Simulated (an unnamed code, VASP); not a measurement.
# B2HN2Cl2F (Cl-BN-Cl chair under H-BN-F chair, AB) in two plane-wave programs, part 2 of 2

Aim: how closely do two programs agree when they are given the same cell, functional and k mesh?  The cell is taken from a series of runs on this material, whose earlier steps may have relaxed or scaled it; both programs get it as it stands.

VASP 6.6.1 and the unnamed code.

So far: The starting structure; the unnamed code: relaxation, PBEsol with D3(BJ).

## 3. VASP: single point, PBEsol with D3(BJ)

Level of this step: PBEsol with D3(BJ); plane waves and PAW (Cl, N, B, F, H) (VASP).

The same cell, functional, mesh and smearing now go to VASP, with its own data sets and cutoff.

Lines of VASP's logs that name or quote its potential files are left out.

Input file INCAR:

```
SYSTEM = B2HN2Cl2F
PREC = Accurate
ENCUT = 520
EDIFF = 1E-06
NELM = 120
ISMEAR = -1
SIGMA = 0.05
LREAL = .FALSE.
ALGO = Normal
GGA = PS
IVDW = 12
NBANDS = 27
LORBIT = 11
LWAVE = .FALSE.
LCHARG = .FALSE.
ISIF = 2
LDIPOL = .TRUE.
IDIPOL = 3
DIPOL = 0.5 0.5 0.506
LVHAR = .TRUE.
LASPH = .TRUE.
GGA_COMPAT = .FALSE.
NELMDL = -8
KPAR = 2
```

Input file POSCAR:

```
B2HN2Cl2F
1.0
    2.5575000000      0.0000000000      0.0000000000
   -1.2787500000      2.2148600000      0.0000000000
    0.0000000000      0.0000000000     50.9533330000
Cl N B F H
2 2 2 1 1
Direct
    0.6666667419      0.3333334838      0.4023289311
    0.3333332581      0.6666665162      0.4829255625
    0.6666667419      0.3333334838      0.4362815677
    0.0000000000      0.0000000000      0.5649614128
    0.3333332581      0.6666665162      0.4464215717
    0.6666667419      0.3333334838      0.5751013972
    0.0000000000      0.0000000000      0.5398403869
    0.6666667419      0.3333334838      0.5976710689
```

Input file KPOINTS:

```
Automatic mesh
0
Gamma
12 12 1
0 0 0
```

Potentials, in the order of the species: Cl, N, B, F and H (PBE family, release 64).

Launch:

```
$ mpirun -np 2 vasp_std
```

Numbers of over 12 decimals in the logs are rounded to 6 here.

Log:

```text
[banner, memory and clock lines left out]
running    2 mpi-ranks, on    1 nodes
 distrk:  each k-point on    1 cores,    2 groups
 distr:  one band on    1 cores,    1 groups

 POSCAR found type information on POSCAR ClN B F H
 POSCAR found :  5 types and       8 ions
|                                                                             |
|               ----> ADVICE to this user running VASP <----                  |
|                                                                             |
|     You enforced a specific xc type in the INCAR file but a different       |
|     [... a line on the potential file left out ...]
|     I HOPE YOU KNOW WHAT YOU ARE DOING!                                     |
|                                                                             |

 LDA part: xc-table for (Slater+PW92), standard interpolation
|                                                                             |
|           W    W    AA    RRRRR   N    N  II  N    N   GGGG   !!!           |
|           W    W   A  A   R    R  NN   N  II  NN   N  G    G  !!!           |
|           W    W  A    A  R    R  N N  N  II  N N  N  G       !!!           |
|           W WW W  AAAAAA  RRRRR   N  N N  II  N  N N  G  GGG   !            |
|           WW  WW  A    A  R   R   N   NN  II  N   NN  G    G                |
|           W    W  A    A  R    R  N    N  II  N    N   GGGG   !!!           |
|                                                                             |
|     One of the lattice vectors is very long (>50 A), but AMIN is rather     |
|     large. This can spoil convergence since charge sloshing might occur     |
|     along the long lattice vector. If problems with convergence are         |
|     observed, try to decrease AMIN to a smaller value (e.g. 0.01).          |
|     Note: This warning only applies if the self-consistency cycle is        |
|     used.                                                                   |
|                                                                             |

 POSCAR, INCAR and KPOINTS ok, starting setup
 FFT: planning ... GRIDC
 FFT: planning ... GRID_SOFT
 FFT: planning ... GRID
 WAVECAR not read
 entering main loop
       N       E                     dE             d eps       ncg     rms          rms(c)
DAV:   1     0.383950424219E+03    0.38395E+03   -0.15532E+04  1106   0.110E+03
DAV:   2     0.817756224541E+01   -0.37577E+03   -0.34621E+03  1577   0.258E+02
DAV:   3    -0.415821519453E+02   -0.49760E+02   -0.49312E+02  1330   0.111E+02
DAV:   4    -0.427759142643E+02   -0.11938E+01   -0.11879E+01  1395   0.197E+01
DAV:   5    -0.428020955731E+02   -0.26181E-01   -0.26154E-01  1390   0.270E+00
DAV:   6    -0.428028255323E+02   -0.72996E-03   -0.72953E-03  1392   0.459E-01
DAV:   7    -0.428028508358E+02   -0.25304E-04   -0.25302E-04  1422   0.741E-02
DAV:   8    -0.428028520085E+02   -0.11727E-05   -0.11727E-05  1302   0.152E-02    0.276E+01
DAV:   9    -0.409077376954E+02    0.18951E+01   -0.58875E+00  1294   0.146E+01    0.158E+01
DAV:  10    -0.471743611644E+02   -0.62666E+01   -0.72560E+01  1482   0.293E+01    0.116E+01
DAV:  11    -0.429578853540E+02    0.42165E+01   -0.20562E+02  1619   0.341E+01    0.165E+01
DAV:  12    -0.404732599749E+02    0.24846E+01   -0.44159E+01  1312   0.118E+01    0.253E+00
DAV:  13    -0.404045904788E+02    0.68669E-01   -0.59794E-01  1348   0.476E+00    0.134E+00
DAV:  14    -0.403636650428E+02    0.40925E-01   -0.36895E-01  1315   0.286E+00    0.830E-01
[...]
DAV:  37    -0.402389331445E+02    0.10169E-03   -0.79980E-05  1329   0.849E-02    0.115E-02
DAV:  38    -0.402389150257E+02    0.18119E-04   -0.22012E-05  1237   0.297E-02    0.974E-03
DAV:  39    -0.402389124063E+02    0.26194E-05   -0.26367E-06  1126   0.821E-03    0.941E-03
DAV:  40    -0.402389048158E+02    0.75905E-05   -0.77574E-07   929   0.937E-03    0.895E-03
DAV:  41    -0.402388514967E+02    0.53319E-04   -0.14870E-04  1285   0.124E-01    0.539E-03
DAV:  42    -0.402388548956E+02   -0.33989E-05   -0.13351E-05  1214   0.211E-02    0.381E-03
DAV:  43    -0.402388567121E+02   -0.18165E-05   -0.16162E-06  1041   0.134E-02    0.369E-03
DAV:  44    -0.402388577071E+02   -0.99499E-06   -0.63611E-07   909   0.490E-03
   1 F= -.41078077E+02 E0= -.41074633E+02  d E =-.688791E-02
```

OUTCAR, selected parts (step 3):

```text
ion  position               nearest neighbor table
   1  0.667  0.333  0.402-   3 1.73
   2  0.333  0.667  0.483-   5 1.86
   3  0.667  0.333  0.436-   5 1.56   5 1.56   5 1.56   1 1.73
   4  0.000  0.000  0.565-   7 1.28   6 1.56   6 1.56   6 1.56
   5  0.333  0.667  0.446-   3 1.56   3 1.56   3 1.56   2 1.86
   6  0.667  0.333  0.575-   8 1.15   4 1.56   4 1.56   4 1.56
   7  0.000  0.000  0.540-   4 1.28
   8  0.667  0.333  0.598-   6 1.15

  LATTYP: Found a hexagonal cell.
 ALAT       =     2.5575000000
 C/A-ratio  =    19.9231018573

 Subroutine GETGRP returns: Found  6 space group operations
 (whereof  6 operations were pure point group operations)

The static configuration has the point symmetry C_3v.

 Found     19 irreducible k-points:

   k-points           NKPTS =     19   k-points in BZ     NKDIM =     19   number of bands    NBANDS=     27

   dimension x,y,z NGX =    20 NGY =   20 NGZ =  384
   dimension x,y,z NGXF=    40 NGYF=   40 NGZF=  768

   ENCUT  =  520.0 eV  38.22 Ry    6.18 a.u.   4.76  4.76 94.74*2*pi/ulx,y,z

   NELECT =      38.0000    total number of electrons

 k-points in reciprocal lattice and weights: Automatic mesh
   0.00000000  0.00000000  0.00000000       0.007
   0.08333333  0.00000000  0.00000000       0.042
   0.16666667  0.00000000  0.00000000       0.042
   0.25000000  0.00000000  0.00000000       0.042
   0.33333333  0.00000000  0.00000000       0.042
   0.41666667  0.00000000  0.00000000       0.042
   0.50000000  0.00000000  0.00000000       0.021
   0.08333333  0.08333333  0.00000000       0.042
   0.16666667  0.08333333  0.00000000       0.083
[...]
0.33333333  0.25000000  0.00000000       0.083
   0.33333333  0.33333333  0.00000000       0.014

 dipolmoment           0.000000      0.000000     -0.040273 electrons x Angstroem

 average (electrostatic) potential at core
       1 -98.5873       2 -97.8857       3 -72.8367       4 -74.3642       5 -36.1924
       6 -35.3184       7 -84.6695       8 -38.5419

 E-fermi :  -0.6201

 k-point     1 :       0.0000    0.0000    0.0000
  band No.  band energies     occupation
    ...
     12      -5.8636      2.00000
     13      -5.8636      2.00000
     14      -4.3513      2.00000
     15      -4.3513      2.00000
     16      -1.8133      2.00000
     17      -0.1602      0.00020
     18      -0.1602      0.00020
     19       0.3087      0.00000
     20       0.3087      0.00000
     21       0.3595      0.00000
    ...

 k-point     2 :       0.0833    0.0000    0.0000
  band No.  band energies     occupation
    ...
     13      -6.0933      2.00000
     14      -4.7664      2.00000
     15      -4.5057      2.00000
     16      -1.8083      2.00000
     17      -0.9559      1.99758
     18      -0.4997      0.16515
     19      -0.3797      0.01619
     20       0.1035      0.00000
     21       0.6423      0.00000
     22       2.2051      0.00000
    ...

 k-point     3 :       0.1667    0.0000    0.0000
  band No.  band energies     occupation
    ...
     15      -4.8757      2.00000
     16      -3.1438      2.00000
     17      -2.4956      2.00000
     18      -1.1013      1.99987
     19      -0.9262      1.99562
     20      -0.4087      0.02871
     21       1.2825      0.00000
     22       2.7433      0.00000
     23       2.9539      0.00000
     24       3.2205      0.00000
    ...

 Edisp (eV)   -0.83922

  Total      13.90137    13.90137    16.44111     0.00000     0.00000     0.00000
  in kB      77.16736    77.16736    91.26563     0.00000     0.00000     0.00000
  external pressure =       81.87 kB  Pullay stress =        0.00 kB

  energy-cutoff  :      520.00
  volume of cell :      288.63
      direct lattice vectors                 reciprocal lattice vectors
     2.557500000  0.000000000  0.000000000     0.391006843  0.225747903  0.000000000
    -1.278750000  2.214860000  0.000000000     0.000000000  0.451495806  0.000000000
     0.000000000  0.000000000 50.953333000     0.000000000  0.000000000  0.019625802

 POSITION                                       TOTAL-FORCE (eV/Angst)
 -----------------------------------------------------------------------------------
      1.27875      0.73829     20.50000         0.000000      0.000000     -3.299186
     -0.00000      1.47657     24.60667         0.000000      0.000000     -0.355976
      1.27875      0.73829     22.23000        -0.000000      0.000000      3.746101
      0.00000      0.00000     28.78667        -0.000000      0.000000      6.750699
     -0.00000      1.47657     22.74667        -0.000000      0.000000     -0.096554
      1.27875      0.73829     29.30333        -0.000000      0.000000     -0.527841
      0.00000      0.00000     27.50667        -0.000000      0.000000     -7.589828
      1.27875      0.73829     30.45333         0.000000     -0.000000      1.372584
 -----------------------------------------------------------------------------------
    total drift:                               -0.000000     -0.000249     -0.002368

  FREE ENERGIE OF THE ION-ELECTRON SYSTEM (eV)
  ---------------------------------------------------
  free  energy   TOTEN  =       -41.0780768201 eV

  energy  without entropy=      -41.0711889137  energy(sigma->0) =      -41.07463287

 vacuum level on the upper side and lower side of the slab         2.098         3.391

 total charge
# of ion       s       p       d       tot
------------------------------------------
    1        1.643   3.430   0.000   5.072
    2        1.625   3.529   0.000   5.153
    3        1.224   2.654   0.000   3.878
    4        1.219   2.681   0.000   3.900
    5        0.663   1.308   0.000   1.972
    6        0.708   1.448   0.000   2.155
    7        1.757   4.396   0.000   6.153
    8        0.644   0.025   0.000   0.669
--------------------------------------------------
tot          9.482  19.471   0.000  28.953

[... 3 further parts left out ...]
```

The PAW data sets were made with PBE, which is usual practice but a small mismatch for other functionals.

## 4. Comparison

Known differences besides the PAW data sets themselves: the unnamed code cuts the interaction across the vacuum, VASP repeats the sheet with a dipole correction; the cutoff is 420 eV in the unnamed code and 520 eV in VASP; the unnamed code makes its cores anew for this functional, VASP keeps those of its PBE data sets. Total energies have different zeros and are not compared.

Forces (eV/Å; atoms numbered as in POSCAR):

| atom | unnamed code x, y, z | VASP x, y, z |
| --- | --- | --- |
| Cl1 | 0.000, 0.000, -3.441 | 0.000, 0.000, -3.299 |
| Cl2 | 0.000, 0.000, -0.319 | 0.000, 0.000, -0.356 |
| N3 | 0.000, 0.000, 3.905 | 0.000, 0.000, 3.746 |
| N4 | 0.000, 0.000, 6.102 | 0.000, 0.000, 6.751 |
| B5 | 0.000, 0.000, -0.153 | 0.000, 0.000, -0.097 |
| B6 | 0.000, 0.000, -0.557 | 0.000, 0.000, -0.528 |
| F7 | 0.000, 0.000, -6.886 | 0.000, 0.000, -7.590 |
| H8 | 0.000, 0.000, 1.348 | 0.000, 0.000, 1.373 |

The forces differ by 201 meV/Å r.m.s., which is 8.6 % of the r.m.s. force of 2.33 eV/Å (both taken over all components).

## 5. Summary of results

```
r.m.s. force difference (single point, PBEsol with D3(BJ)) : 8.6 % of the r.m.s. force
```

What this shows: The r.m.s. force difference is 8.6 % of the r.m.s. force (single point, PBEsol with D3(BJ)), beyond the 3 % picked in this series as the mark of a large difference. No further run finished for the single point, PBEsol with D3(BJ) pair, so its cause stays open. 1 further run on this material is not shown. Differences of this kind measure data sets and numerical settings, not the functional's error against experiment.

[Lines on the potential files, build, host, timing and source positions are cut from VASP's logs without a mark.]

[Logs are printed without paths, hosts, clocks, repeated set-up lines and the standing remarks that a program may print on its own settings, such as how far it seeks lower states.]

[Hosts, paths, dates, database ids (printed as entryN), source tags and the programs' standing remarks are cut or masked in the printed files.]
